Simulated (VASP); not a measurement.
OSZICAR of a VASP run on W₂C (relaxed from the CdI2 structure, space group P-3m1):

File OSZICAR:
```
       N       E                     dE             d eps       ncg     rms          rms(c)
DAV:   1     0.326347861753E+03    0.32635E+03   -0.19192E+04  3384   0.181E+03
DAV:   2    -0.234047001773E+02   -0.34975E+03   -0.33993E+03  3636   0.515E+02
DAV:   3    -0.384516179744E+02   -0.15047E+02   -0.14498E+02  4164   0.985E+01
DAV:   4    -0.388170834371E+02   -0.36547E+00   -0.34309E+00  4148   0.137E+01
DAV:   5    -0.388247543727E+02   -0.76709E-02   -0.76657E-02  4072   0.179E+00    0.376E+01
DAV:   6    -0.352179488380E+02    0.36068E+01   -0.22424E+01  4248   0.302E+01    0.128E+01
DAV:   7    -0.349901381979E+02    0.22781E+00   -0.14577E+00  3976   0.919E+00    0.557E+00
DAV:   8    -0.349599385723E+02    0.30200E-01   -0.12907E-01  3772   0.294E+00    0.627E-01
DAV:   9    -0.349559482388E+02    0.39903E-02   -0.26648E-02  4072   0.135E+00    0.203E-01
DAV:  10    -0.349555251980E+02    0.42304E-03   -0.60757E-03  4296   0.626E-01    0.727E-02
DAV:  11    -0.349554572095E+02    0.67988E-04   -0.10366E-03  3840   0.195E-01    0.522E-02
DAV:  12    -0.349554424242E+02    0.14785E-04   -0.99299E-05  3804   0.685E-02    0.640E-03
DAV:  13    -0.349554428048E+02   -0.38057E-06   -0.93890E-06  3356   0.216E-02
   1 F= -.34955443E+02 E0= -.34955365E+02  d E =-.349554E+02
       N       E                     dE             d eps       ncg     rms          rms(c)
DAV:   1    -0.351394611730E+02   -0.18402E+00   -0.71078E+00  3376   0.275E+01    0.228E+00
DAV:   2    -0.350254553146E+02    0.11401E+00   -0.28150E-01  3656   0.509E+00    0.122E+00
DAV:   3    -0.349823446020E+02    0.43111E-01   -0.96843E-02  4096   0.303E+00    0.186E-01
DAV:   4    -0.349827039255E+02   -0.35932E-03   -0.61993E-03  3664   0.771E-01    0.121E-01
DAV:   5    -0.349826891748E+02    0.14751E-04   -0.16820E-04  4444   0.114E-01    0.351E-02
DAV:   6    -0.349826887700E+02    0.40480E-06   -0.12924E-05  4284   0.373E-02    0.704E-03
DAV:   7    -0.349826885918E+02    0.17817E-06   -0.25848E-06  2972   0.150E-02
   2 F= -.34982689E+02 E0= -.34982810E+02  d E =-.272458E-01
       N       E                     dE             d eps       ncg     rms          rms(c)
DAV:   1    -0.349828326665E+02   -0.14390E-03   -0.58322E-03  3388   0.788E-01    0.660E-02
DAV:   2    -0.349827390151E+02    0.93651E-04   -0.22447E-04  3672   0.150E-01    0.348E-02
DAV:   3    -0.349827041176E+02    0.34897E-04   -0.82367E-05  4076   0.855E-02    0.635E-03
DAV:   4    -0.349827044393E+02   -0.32174E-06   -0.53470E-06  3448   0.238E-02
   3 F= -.34982704E+02 E0= -.34982837E+02  d E =-.272616E-01
       N       E                     dE             d eps       ncg     rms          rms(c)
DAV:   1    -0.350021324949E+02   -0.19428E-01   -0.29501E+00  3956   0.274E+01    0.209E+00
DAV:   2    -0.349964481528E+02    0.56843E-02   -0.41068E-01  3376   0.574E+00    0.607E-01
DAV:   3    -0.349865539466E+02    0.98942E-02   -0.29314E-02  3808   0.153E+00    0.298E-01
DAV:   4    -0.349855076609E+02    0.10463E-02   -0.35092E-03  3760   0.542E-01    0.277E-01
DAV:   5    -0.349855303545E+02   -0.22694E-04   -0.91944E-04  4164   0.289E-01    0.479E-02
DAV:   6    -0.349854315767E+02    0.98778E-04   -0.47836E-04  4320   0.176E-01    0.100E-02
DAV:   7    -0.349854315835E+02   -0.68326E-08   -0.32335E-05  3732   0.490E-02    0.846E-03
DAV:   8    -0.349854312122E+02    0.37133E-06   -0.17589E-06  2780   0.104E-02
   4 F= -.34985431E+02 E0= -.34985630E+02  d E =-.272677E-02
       N       E                     dE             d eps       ncg     rms          rms(c)
DAV:   1    -0.349891419856E+02   -0.37104E-02   -0.40739E-01  3964   0.101E+01    0.780E-01
DAV:   2    -0.349884392804E+02    0.70271E-03   -0.56611E-02  3376   0.215E+00    0.229E-01
DAV:   3    -0.349870498998E+02    0.13894E-02   -0.40201E-03  3812   0.573E-01    0.115E-01
DAV:   4    -0.349869091579E+02    0.14074E-03   -0.48361E-04  3764   0.201E-01    0.106E-01
DAV:   5    -0.349869196765E+02   -0.10519E-04   -0.11976E-04  4188   0.105E-01    0.177E-02
DAV:   6    -0.349869073898E+02    0.12287E-04   -0.63001E-05  4276   0.643E-02    0.382E-03
DAV:   7    -0.349869074198E+02   -0.29998E-07   -0.42728E-06  3008   0.184E-02
   5 F= -.34986907E+02 E0= -.34987197E+02  d E =-.420298E-02
       N       E                     dE             d eps       ncg     rms          rms(c)
DAV:   1    -0.349913336525E+02   -0.44263E-02   -0.48111E-01  3664   0.108E+01    0.125E+00
DAV:   2    -0.349877256756E+02    0.36080E-02   -0.61402E-02  3360   0.238E+00    0.376E-01
DAV:   3    -0.349863209302E+02    0.14047E-02   -0.50178E-03  4228   0.674E-01    0.138E-01
DAV:   4    -0.349862572809E+02    0.63649E-04   -0.65946E-04  3912   0.173E-01    0.495E-02
DAV:   5    -0.349862294606E+02    0.27820E-04   -0.10953E-04  3976   0.961E-02    0.405E-02
DAV:   6    -0.349862349251E+02   -0.54645E-05   -0.39500E-05  4004   0.493E-02    0.154E-02
DAV:   7    -0.349862344840E+02    0.44115E-06   -0.85905E-06  3656   0.211E-02
   6 F= -.34986234E+02 E0= -.34986555E+02  d E =0.672936E-03
       N       E                     dE             d eps       ncg     rms          rms(c)
DAV:   1    -0.349893087760E+02   -0.30739E-02   -0.17722E-01  3672   0.659E+00    0.756E-01
DAV:   2    -0.349879583762E+02    0.13504E-02   -0.22586E-02  3360   0.144E+00    0.227E-01
DAV:   3    -0.349874448033E+02    0.51357E-03   -0.18215E-03  4236   0.405E-01    0.811E-02
DAV:   4    -0.349874129964E+02    0.31807E-04   -0.24916E-04  3896   0.105E-01    0.291E-02
DAV:   5    -0.349873992771E+02    0.13719E-04   -0.40206E-05  3988   0.572E-02    0.240E-02
DAV:   6    -0.349873970287E+02    0.22483E-05   -0.14838E-05  4004   0.298E-02    0.945E-03
DAV:   7    -0.349873962787E+02    0.75005E-06   -0.32192E-06  3032   0.129E-02
   7 F= -.34987396E+02 E0= -.34987705E+02  d E =-.488859E-03
       N       E                     dE             d eps       ncg     rms          rms(c)
DAV:   1    -0.349891316957E+02   -0.17347E-02   -0.73980E-02  3416   0.331E+00    0.435E-01
DAV:   2    -0.349878391603E+02    0.12925E-02   -0.45885E-03  3428   0.696E-01    0.140E-01
DAV:   3    -0.349874322298E+02    0.40693E-03   -0.10802E-03  3892   0.301E-01    0.716E-02
DAV:   4    -0.349874245354E+02    0.76944E-05   -0.60056E-05  3980   0.742E-02    0.356E-02
DAV:   5    -0.349874184436E+02    0.60918E-05   -0.14841E-05  4084   0.355E-02    0.537E-03
DAV:   6    -0.349874177520E+02    0.69163E-06   -0.38937E-06  2804   0.195E-02
   8 F= -.34987418E+02 E0= -.34987740E+02  d E =-.214733E-04
       N       E                     dE             d eps       ncg     rms          rms(c)
DAV:   1    -0.349878782567E+02   -0.45981E-03   -0.16601E-02  3416   0.157E+00    0.207E-01
DAV:   2    -0.349875862523E+02    0.29200E-03   -0.10275E-03  3436   0.331E-01    0.669E-02
DAV:   3    -0.349874959495E+02    0.90303E-04   -0.24511E-04  3884   0.144E-01    0.343E-02
DAV:   4    -0.349874959125E+02    0.36941E-07   -0.13836E-05  3972   0.357E-02    0.166E-02
DAV:   5    -0.349874960141E+02   -0.10154E-06   -0.31536E-06  3100   0.168E-02
   9 F= -.34987496E+02 E0= -.34987813E+02  d E =-.997354E-04
```

Task: Which electronic solver shows in the log?

Result: It is blocked Davidson (ALGO = Normal, or the opening steps of other solvers). The INCAR had ALGO = Normal.

Task: Can the final energy be trusted as converged?

Result: The run converged. It stopped with EDIFF = 1E-6, NELM = 100, NSW = 60 and EDIFFG = -0.02 after 9 ionic steps (PBE GGA, plane waves, VASP's PBE PAW potentials (set 64)).

The structure was generated: W2C was put into the CdI2 type (P-3m1), which need not be its known phase. This run relaxes it. Symmetry was kept, so distortions that lower it aren't found. The start is the result of an earlier pass.
